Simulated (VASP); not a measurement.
Method: PBE GGA, VASP's PBE PAW potentials (set 64) (plane waves; VASP 6.6.1).

The input files of a VASP run:

File KPOINTS:
```
Regular mesh
0
Gamma
  1 1 1
0 0 0
```

**POSCAR**
```
Al28As26
1
    0.0000000000     8.5986590583     8.5986590583
    8.5986590583     0.0000000000     8.5986590583
    8.5986590583     8.5986590583     0.0000000000
Al As
28 26
Direct
  0.0000000000   0.0000000000   0.0000000000
  0.0000000000   0.0000000000   0.3333330000
  0.0000000000   0.0000000000   0.6666670000
  0.0000000000   0.3333330000   0.0000000000
  0.0000000000   0.3333330000   0.3333330000
  0.2534760000   0.5795150000   0.5840410000
  0.0000000000   0.3333330000   0.6666670000
  0.0000000000   0.6666670000   0.0000000000
  0.0000000000   0.6666670000   0.3333330000
  0.9974280000   0.6737340000   0.6647870000
  0.3333330000   0.0000000000   0.0000000000
  0.3333330000   0.0000000000   0.3333330000
  0.3333330000   0.0000000000   0.6666670000
  0.3333330000   0.3333330000   0.0000000000
  0.3333330000   0.3333330000   0.3333330000
  0.3312550000   0.3321190000   0.6643780000
  0.3333330000   0.6666670000   0.0000000000
  0.3323150000   0.6650410000   0.3318190000
  0.3318100000   0.6700420000   0.6633960000
  0.6666670000   0.0000000000   0.0000000000
  0.6666670000   0.0000000000   0.3333330000
  0.6666670000   1.0000000000   0.6666670000
  0.6666670000   0.3333330000   0.0000000000
  0.6666670000   0.3333330000   0.3333330000
  0.6666670000   0.3333330000   0.6666670000
  0.6666670000   0.6666670000   0.0000000000
  0.6666670000   0.6666670000   0.3333330000
  0.6666670000   0.6666670000   0.6666670000
  0.2500000000   0.2500000000   0.2500000000
  0.2500000000   0.2500000000   0.5833330000
  0.2500000000   0.2500000000   0.9166670000
  0.2500000000   0.5833330000   0.2500000000
  0.2500000000   0.5833330000   0.9166670000
  0.2500000000   0.9166670000   0.2500000000
  0.2500000000   0.9166670000   0.5833330000
  0.2500000000   0.9166670000   0.9166670000
  0.5833330000   0.2500000000   0.2500000000
  0.5833330000   0.2500000000   0.5833330000
  0.5833330000   0.2500000000   0.9166670000
  0.5833330000   0.5833330000   0.2500000000
  0.5833330000   0.5833330000   0.5833330000
  0.5833330000   0.5833330000   0.9166670000
  0.5833330000   0.9166670000   0.2500000000
  0.5833330000   0.9166670000   0.5833330000
  0.5833330000   0.9166670000   0.9166670000
  0.9166670000   0.2500000000   0.2500000000
  0.9166670000   0.2500000000   0.5833330000
  0.9166670000   0.2500000000   0.9166670000
  0.9166670000   0.5833330000   0.2500000000
  0.9166670000   0.5833330000   0.5833330000
  0.9166670000   0.5833330000   0.9166670000
  0.9166670000   0.9166670000   0.2500000000
  0.9166670000   0.9166670000   0.5833330000
  0.9166670000   0.9166670000   0.9166670000
```

### INCAR
```
SYSTEM  =  Al28As26
PREC  =  Normal; ENCUT  =  400; LREAL  =  Auto
LASPH  =  T; ISYM  =  0; NELECT  =  213.0
EDIFF  =  1E-5; NELM  =  100; NELMIN  =  4
ALGO  =  Fast; LMAXMIX  =  4
ISMEAR  =  0; SIGMA  =  0.05
GGA  =  PE
ISPIN  =  2; NUPDOWN  =  1
IBRION  =  2; NSW  =  60; ISIF  =  2
EDIFFG  =  -0.03
LWAVE  =  F; LCHARG  =  F; LORBIT  =  10
```

POTCAR, in this order: Al As (PBE.64 set). Program: vasp_gam. The INCAR's line for the spin-polarised start is left out here.

Output of the run:

### OSZICAR
```
...
RMM:  28    -0.241871367420E+03    0.79426E-04   -0.26850E-04   525   0.221E-02    0.297E-02
RMM:  29    -0.241871308269E+03    0.59150E-04   -0.10961E-03   634   0.412E-02    0.208E-02
RMM:  30    -0.241871328019E+03   -0.19750E-04   -0.25670E-04   477   0.206E-02    0.910E-03
RMM:  31    -0.241871327996E+03    0.23147E-07   -0.11880E-05   322   0.569E-03
   1 F= -.24187133E+03 E0= -.24187110E+03  d E =-.241871E+03  mag=     1.0000
       N       E                     dE             d eps       ncg     rms          rms(c)
DAV:   1    -0.242105723219E+03   -0.23440E+00   -0.23319E+00   568   0.326E+00    0.592E-01
RMM:   2    -0.242113653421E+03   -0.79302E-02   -0.12514E-01   536   0.704E-01    0.247E-01
RMM:   3    -0.242114583584E+03   -0.93016E-03   -0.22876E-02   551   0.319E-01    0.169E-01
RMM:   4    -0.242114962735E+03   -0.37915E-03   -0.56790E-03   563   0.151E-01    0.127E-01
RMM:   5    -0.242115097688E+03   -0.13495E-03   -0.12194E-03   550   0.801E-02    0.625E-02
RMM:   6    -0.242115174895E+03   -0.77207E-04   -0.41383E-04   549   0.469E-02    0.261E-02
RMM:   7    -0.242115211533E+03   -0.36639E-04   -0.15099E-04   501   0.261E-02    0.223E-02
RMM:   8    -0.242115261410E+03   -0.49876E-04   -0.11852E-04   435   0.172E-02    0.232E-02
RMM:   9    -0.242115273299E+03   -0.11889E-04   -0.21337E-05   354   0.890E-03    0.246E-02
RMM:  10    -0.242115206826E+03    0.66473E-04   -0.12790E-04   404   0.148E-02    0.285E-02
RMM:  11    -0.242115146950E+03    0.59876E-04   -0.46616E-04   542   0.256E-02    0.300E-02
RMM:  12    -0.242115143586E+03    0.33636E-05   -0.18430E-05   344   0.645E-03
   2 F= -.24211514E+03 E0= -.24211513E+03  d E =-.243816E+00  mag=     1.0000
       N       E                     dE             d eps       ncg     rms          rms(c)
DAV:   1    -0.242195775979E+03   -0.80629E-01   -0.27263E+00   576   0.352E+00    0.600E-01
RMM:   2    -0.242205695337E+03   -0.99194E-02   -0.14333E-01   536   0.766E-01    0.251E-01
RMM:   3    -0.242207116404E+03   -0.14211E-02   -0.25817E-02   550   0.347E-01    0.181E-01
RMM:   4    -0.242207476539E+03   -0.36013E-03   -0.63043E-03   559   0.164E-01    0.135E-01
RMM:   5    -0.242207642030E+03   -0.16549E-03   -0.14351E-03   548   0.891E-02    0.679E-02
RMM:   6    -0.242207762283E+03   -0.12025E-03   -0.52793E-04   551   0.516E-02    0.331E-02
RMM:   7    -0.242207856452E+03   -0.94169E-04   -0.25386E-04   530   0.301E-02    0.308E-02
RMM:   8    -0.242207945035E+03   -0.88584E-04   -0.14389E-04   436   0.187E-02    0.344E-02
RMM:   9    -0.242207793834E+03    0.15120E-03   -0.32688E-04   509   0.239E-02    0.321E-02
RMM:  10    -0.242207696519E+03    0.97314E-04   -0.36936E-04   528   0.233E-02    0.242E-02
RMM:  11    -0.242207657525E+03    0.38994E-04   -0.21440E-04   467   0.177E-02    0.144E-02
RMM:  12    -0.242207650831E+03    0.66947E-05   -0.10159E-04   400   0.121E-02    0.349E-03
RMM:  13    -0.242207651075E+03   -0.24468E-06   -0.48487E-06   304   0.407E-03
   3 F= -.24220765E+03 E0= -.24220765E+03  d E =-.336323E+00  mag=     1.0000
       N       E                     dE             d eps       ncg     rms          rms(c)
DAV:   1    -0.242251092281E+03   -0.43441E-01   -0.17568E+00   592   0.266E+00    0.436E-01
RMM:   2    -0.242258696939E+03   -0.76047E-02   -0.10560E-01   536   0.633E-01    0.156E-01
RMM:   3    -0.242259604311E+03   -0.90737E-03   -0.16970E-02   537   0.270E-01    0.110E-01
RMM:   4    -0.242259829702E+03   -0.22539E-03   -0.31768E-03   545   0.118E-01    0.812E-02
RMM:   5    -0.242259919477E+03   -0.89775E-04   -0.73053E-04   562   0.595E-02    0.477E-02
RMM:   6    -0.242259984291E+03   -0.64814E-04   -0.20408E-04   537   0.311E-02    0.268E-02
RMM:   7    -0.242260066437E+03   -0.82145E-04   -0.17750E-04   466   0.214E-02    0.270E-02
RMM:   8    -0.242260095962E+03   -0.29525E-04   -0.35385E-05   360   0.104E-02    0.290E-02
RMM:   9    -0.242259920812E+03    0.17515E-03   -0.77385E-04   566   0.332E-02    0.243E-02
RMM:  10    -0.242259887765E+03    0.33047E-04   -0.20026E-04   455   0.171E-02    0.203E-02
RMM:  11    -0.242259883635E+03    0.41304E-05   -0.18074E-05   345   0.632E-03
   4 F= -.24225988E+03 E0= -.24225988E+03  d E =-.522326E-01  mag=     1.0000
       N       E                     dE             d eps       ncg     rms          rms(c)
DAV:   1    -0.242265730619E+03   -0.58429E-02   -0.69634E-01   576   0.167E+00    0.270E-01
RMM:   2    -0.242268758287E+03   -0.30277E-02   -0.41667E-02   536   0.398E-01    0.979E-02
RMM:   3    -0.242269128165E+03   -0.36988E-03   -0.67014E-03   537   0.170E-01    0.693E-02
RMM:   4    -0.242269222056E+03   -0.93891E-04   -0.12430E-03   543   0.738E-02    0.500E-02
RMM:   5    -0.242269265928E+03   -0.43872E-04   -0.29374E-04   554   0.380E-02    0.295E-02
RMM:   6    -0.242269311663E+03   -0.45735E-04   -0.13505E-04   477   0.216E-02    0.210E-02
RMM:   7    -0.242269346182E+03   -0.34519E-04   -0.52773E-05   379   0.123E-02    0.225E-02
RMM:   8    -0.242269294542E+03    0.51640E-04   -0.85333E-05   373   0.127E-02    0.202E-02
RMM:   9    -0.242269267172E+03    0.27370E-04   -0.51721E-05   366   0.879E-03    0.166E-02
RMM:  10    -0.242269238272E+03    0.28899E-04   -0.13043E-04   399   0.131E-02    0.825E-03
RMM:  11    -0.242269231492E+03    0.67800E-05   -0.78835E-05   372   0.102E-02
   5 F= -.24226923E+03 E0= -.24226923E+03  d E =-.615804E-01  mag=     1.0000
       N       E                     dE             d eps       ncg     rms          rms(c)
DAV:   1    -0.242269234132E+03    0.41399E-05   -0.18784E-03   632   0.865E-02    0.140E-02
RMM:   2    -0.242269242148E+03   -0.80157E-05   -0.11015E-04   506   0.205E-02    0.506E-03
RMM:   3    -0.242269243324E+03   -0.11759E-05   -0.18353E-05   350   0.877E-03    0.352E-03
RMM:   4    -0.242269243585E+03   -0.26094E-06   -0.29395E-06   275   0.365E-03
   6 F= -.24226924E+03 E0= -.24226924E+03  d E =-.615925E-01  mag=     1.0000
       N       E                     dE             d eps       ncg     rms          rms(c)
DAV:   1    -0.242271934362E+03   -0.26910E-02   -0.14333E-01   560   0.799E-01    0.127E-01
RMM:   2    -0.242272584110E+03   -0.64975E-03   -0.93033E-03   536   0.191E-01    0.466E-02
RMM:   3    -0.242272673968E+03   -0.89858E-04   -0.16233E-03   548   0.831E-02    0.346E-02
RMM:   4    -0.242272682488E+03   -0.85200E-05   -0.29001E-04   552   0.363E-02    0.220E-02
RMM:   5    -0.242272689377E+03   -0.68890E-05   -0.76834E-05   489   0.198E-02
   7 F= -.24227269E+03 E0= -.24227269E+03  d E =-.344579E-02  mag=     1.0000
       N       E                     dE             d eps       ncg     rms          rms(c)
DAV:   1    -0.242272777641E+03   -0.95153E-04   -0.69428E-03   624   0.176E-01    0.296E-02
RMM:   2    -0.242272821797E+03   -0.44156E-04   -0.49528E-04   536   0.443E-02    0.151E-02
RMM:   3    -0.242272843380E+03   -0.21583E-04   -0.11146E-04   504   0.210E-02    0.153E-02
RMM:   4    -0.242272866986E+03   -0.23606E-04   -0.48996E-05   364   0.113E-02    0.168E-02
RMM:   5    -0.242272873639E+03   -0.66531E-05   -0.85504E-06   333   0.529E-03
   8 F= -.24227287E+03 E0= -.24227287E+03  d E =-.363005E-02  mag=     1.0000
       N       E                     dE             d eps       ncg     rms          rms(c)
DAV:   1    -0.242273417662E+03   -0.55068E-03   -0.16485E-02   560   0.277E-01    0.541E-02
RMM:   2    -0.242273498634E+03   -0.80971E-04   -0.10134E-03   536   0.651E-02    0.243E-02
RMM:   3    -0.242273545739E+03   -0.47105E-04   -0.20649E-04   540   0.306E-02    0.239E-02
RMM:   4    -0.242273590485E+03   -0.44747E-04   -0.83794E-05   427   0.158E-02    0.253E-02
RMM:   5    -0.242273629815E+03   -0.39330E-04   -0.37850E-05   358   0.939E-03    0.277E-02
RMM:   6    -0.242273502362E+03    0.12745E-03   -0.37944E-04   496   0.232E-02    0.206E-02
RMM:   7    -0.242273450533E+03    0.51829E-04   -0.33945E-04   498   0.211E-02    0.117E-02
RMM:   8    -0.242273448153E+03    0.23796E-05   -0.20693E-05   338   0.664E-03
   9 F= -.24227345E+03 E0= -.24227345E+03  d E =-.574514E-03  mag=     1.0000
```

**OUTCAR**
```
------------------------ aborting loop because EDIFF is reached ----------------------------------------
  FORCE on cell =-STRESS in cart. coord.  units (eV):
  Direction    XX          YY          ZZ          XY          YZ          ZX
  --------------------------------------------------------------------------------------
  Total        3.9138680      3.6771191      3.7836910      0.0157881     -0.2356754      0.2445182
  in kB        4.9316764      4.6333605      4.7676466      0.0198938     -0.2969632      0.3081056
  external PRESSURE =       4.7775612 kB  Pullay stress =       0.0000000 kB
  volume of cell :     1271.52
      direct lattice vectors                 reciprocal lattice vectors
     0.000000000  8.598659058  8.598659058    -0.058148602  0.058148602  0.058148602
     8.598659058  0.000000000  8.598659058     0.058148602 -0.058148602  0.058148602
     8.598659058  8.598659058  0.000000000     0.058148602  0.058148602 -0.058148602
  FREE ENERGIE OF THE ION-ELECTRON SYSTEM (eV)
  ---------------------------------------------------
  free  energy   TOTEN  =      -242.2734481534 eV

  energy  without entropy=     -242.2734468414  energy(sigma->0) =     -242.27344750

 total charge

# of ion       s       p       d       tot
------------------------------------------
    1        0.381   0.365   0.000   0.747
    2        0.381   0.367   0.000   0.748
    3        0.381   0.367   0.000   0.748
    4        0.381   0.366   0.000   0.747
    5        0.381   0.365   0.000   0.746
    6        0.457   0.356   0.000   0.813
    7        0.381   0.366   0.000   0.748
    8        0.381   0.367   0.000   0.748
    9        0.381   0.367   0.000   0.748
   10        0.402   0.366   0.000   0.768
   11        0.386   0.364   0.000   0.750
   12        0.381   0.367   0.000   0.748
   13        0.386   0.364   0.000   0.750
   14        0.381   0.366   0.000   0.748
   15        0.381   0.367   0.000   0.748
   16        0.402   0.370   0.000   0.771
   17        0.386   0.363   0.000   0.749
   18        0.402   0.367   0.000   0.769
   19        0.402   0.367   0.000   0.769
   20        0.381   0.365   0.000   0.747
   21        0.381   0.365   0.000   0.747
   22        0.386   0.364   0.000   0.750
   23        0.381   0.365   0.000   0.747
   24        0.381   0.367   0.000   0.748
   25        0.381   0.367   0.000   0.748
   26        0.386   0.363   0.000   0.749
   27        0.381   0.367   0.000   0.748
   28        0.386   0.363   0.000   0.749
   29        1.169   1.710   0.021   2.899
   30        1.174   1.697   0.021   2.892
   31        1.174   1.695   0.021   2.890
   32        1.174   1.695   0.021   2.890
   33        1.174   1.695   0.021   2.890
   34        1.174   1.696   0.021   2.891
   35        1.174   1.697   0.021   2.892
   36        1.169   1.710   0.020   2.899
   37        1.168   1.713   0.020   2.901
   38        1.175   1.694   0.021   2.889
   39        1.168   1.713   0.020   2.901
   40        1.175   1.694   0.021   2.890
   41        1.175   1.693   0.021   2.889
   42        1.169   1.709   0.020   2.898
   43        1.168   1.713   0.020   2.901
   44        1.169   1.709   0.020   2.898
   45        1.169   1.709   0.020   2.898
   46        1.169   1.710   0.021   2.899
   47        1.169   1.710   0.021   2.899
   48        1.168   1.713   0.020   2.901
   49        1.169   1.710   0.021   2.899
   50        1.175   1.692   0.021   2.888
   51        1.175   1.694   0.021   2.889
   52        1.168   1.713   0.020   2.901
   53        1.175   1.694   0.021   2.890
   54        1.168   1.713   0.020   2.901
--------------------------------------------------
tot         41.308  54.524   0.537  96.369

 magnetization (x)

# of ion       s       p       d       tot
------------------------------------------
    1       -0.000  -0.000   0.000  -0.000
    2        0.000   0.000   0.000   0.000
    3        0.000   0.000   0.000   0.000
    4       -0.000  -0.000   0.000  -0.000
    5       -0.000  -0.000   0.000  -0.000
    6        0.002   0.077   0.000   0.079
    7       -0.000  -0.000   0.000  -0.000
    8       -0.000  -0.000   0.000  -0.001
    9       -0.000  -0.000   0.000  -0.001
   10       -0.005  -0.017   0.000  -0.022
   11       -0.000   0.003   0.000   0.003
   12       -0.000  -0.001   0.000  -0.001
   13       -0.000   0.003   0.000   0.002
   14       -0.000  -0.000   0.000  -0.001
   15       -0.000  -0.000   0.000  -0.001
   16       -0.005  -0.020   0.000  -0.026
   17        0.000   0.007   0.000   0.007
   18        0.011   0.053   0.000   0.064
   19        0.011   0.053   0.000   0.064
   20       -0.000   0.000   0.000   0.000
   21       -0.000   0.000   0.000   0.000
   22        0.000  -0.004   0.000  -0.003
   23       -0.000  -0.000   0.000  -0.000
   24        0.000   0.000   0.000   0.000
   25        0.000   0.000   0.000   0.000
   26       -0.000   0.003   0.000   0.003
   27       -0.000  -0.001   0.000  -0.001
...
```
(Selected blocks of OUTCAR.)

File CONTCAR:
```
Al28As26
   1.00000000000000
     0.0000000000000000    8.5986590583000009    8.5986590583000009
     8.5986590583000009    0.0000000000000000    8.5986590583000009
     8.5986590583000009    8.5986590583000009    0.0000000000000000
  Al              As
    28    26
Direct
     0.9995234841323946    0.0002080464617747    0.0000927202599209
     0.9988208370770908    0.0012584621163663    0.3317226251629267
     0.9984463289655559    0.0015774512870098    0.6682252161798982
     0.9990783579932653    0.3324087754613265    0.0004822407691300
     0.9999756254546880    0.3333606531014183    0.3332838014330480
     0.2510388532699061    0.5809164048646058    0.5836569000829999
     0.9986123755413236    0.3325111555682658    0.6680956272200740
     0.9988810099691826    0.6680948547536127    0.0008262765885171
     0.9985941493966011    0.6681416248710784    0.3322635300241181
     0.9849462522541891    0.6729895127735263    0.6714050570783600
     0.3340658739002874    0.9990264458284902    0.9993353021690767
     0.3348328966905096    0.0009857738624312    0.3317816484758284
     0.3342102498551538    0.9987466703942091    0.6676794576919445
     0.3347331731337829    0.3323230063907991    0.0003083827118491
     0.3348674795079171    0.3318019210568837    0.3318547880977215
     0.3376919046988660    0.3171362124807639    0.6715434761865043
     0.3341078016857822    0.6675297875322650    0.9987739869474183
     0.3385502207211827    0.6718746137342633    0.3167139081187990
     0.3379484870849513    0.6733513411292171    0.6712255333589103
     0.6667965869198069    0.0002169491771533    0.0001359450156395
     0.6668011946155847    0.0002082029706769    0.3327918744758349
     0.6653595710867733    0.9992868056910772    0.6676889587961760
     0.6668383008908438    0.3328407828536899    0.0001170263212778
     0.6675328473456544    0.3320503771289915    0.3322732958513163
     0.6670206927215816    0.3322915325612773    0.6681310222415301
     0.6658011246561231    0.6675590002514225    0.9990698885163726
     0.6673456968087749    0.6681146450497886    0.3321963095159700
     0.6658562135337390    0.6675066028411997    0.6675058356510819
     0.2498293902096356    0.2501161927857606    0.2495617980644821
     0.2485395926899753    0.2483001904905200    0.5817433002661277
     0.2490337719067284    0.2488181126202955    0.9195981542261806
     0.2486124766562204    0.5818883018181512    0.2488066475747754
     0.2488186372744815    0.5824050385255194    0.9191020152570738
     0.2487488476664987    0.9196335270917737    0.2492829745072693
     0.2483870414699567    0.9208481599455118    0.5816808447237586
     0.2496291994338464    0.9167047484209575    0.9168583371364514
     0.5835971074656080    0.2497465797693763    0.2497190087742918
     0.5861794550665638    0.2491468724423729    0.5821566866686173
     0.5835217422082690    0.2497938068718109    0.9168845108912235
     0.5865100980551864    0.5820195105814069    0.2491291076070466
     0.5861921765032840    0.5823078999446774    0.5820979526699800
     0.5834467808291933    0.5829513685630562    0.9167382170753582
     0.5835629697655603    0.9169224307744143    0.2497239198161572
     0.5835068692773721    0.9167241720019091    0.5828952183244940
     0.5833879744214340    0.9168108053870180    0.9168802131618184
     0.9167201219552393    0.2503471200397058    0.2497442640202384
     0.9162744532342167    0.2506083703595084    0.5831596238735336
     0.9164393330679671    0.2498280403721785    0.9168655773252218
     0.9165915746293323    0.5831842957032466    0.2500653078975619
     0.9162073771427123    0.5827234372433362    0.5821957800949276
     0.9159740916516824    0.5826321578938355    0.9193377048202083
     0.9164097787062701    0.9169400766565555    0.2496959471993386
     0.9154738838872194    0.9211361386443464    0.5817074858857980
     0.9164126649140204    0.9169290328591818    0.9169427671958221
```

The cell is charged, with a uniform compensating background. The supercell is sampled at Γ alone, which is coarse: total energies, pressure and levels can be off, energies of defects by several tenths of an eV. The run has a spin-polarised start, and its total moment is held at 1 μB by NUPDOWN.

The cell is a supercell of zinc-blende AlAs with an antisite defect, an Al atom on an As site: Al_As, charge +1.
